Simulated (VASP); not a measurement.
Consider the following.

```xyz
2
Lattice="0.0000 2.3424 2.3034 2.2921 0.0000 2.3034 2.2921 2.3424 0.0000" Properties=species:S:1:pos:R:3 pbc="T T T"
Na     0.0000     0.0000     0.0000
F      2.3583     2.3424     2.3034
```

All values below come from PBE GGA, VASP's PBE PAW potentials (set 64) (plane waves; VASP). Numerical set-up: 520 eV cut-off, 9×9×9 Γ-centred mesh, Gaussian smearing of 0.050 eV, potentials Na_pv F.

Predict the energy per atom (σ→0), pressure, band gap (on the k-mesh) with the smallest direct gap where there is one.

```yaml
band gap (on the k-mesh): 6.33 eV
smallest direct gap (on the k-mesh): 6.33 eV
energy per atom (σ→0): -4.276 eV/atom
pressure: 2.54 GPa
```

The compound is NaF in the rock salt structure. The cell was not relaxed at this level, atoms are displaced from their ideal sites.
